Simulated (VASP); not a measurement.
A 71-atom supercell of SiC (4h) holds C vacancy in charge state +0. Its atoms are relaxed with PBE for two spin states: 0 μB (run without spin polarisation) and 2 μB (total moment held). The energies compared are HSE06 single points at these PBE positions. Calculation: HSE06 screened hybrid, VASP's PBE PAW potentials (set 64) (plane waves; VASP). Numerical set-up: PREC = Normal, LREAL = Auto, ISYM = 0, EDIFF = 1E-5, 400 eV cut-off, 1×1×1 Γ-centred mesh, Gaussian smearing of 0.050 eV, potentials Si C.

The supercell is sampled at Γ alone, which is coarse: total energies, pressure and levels can be off, energies of defects by several tenths of an eV.

Question: Which spin state lies lower, and by how much?

Answer: The state with 0 μB lies lower, by 0.39 eV.

The cell is a supercell with a defect, built from SiC (4h). The cell's shape comes from a PBE relaxation.
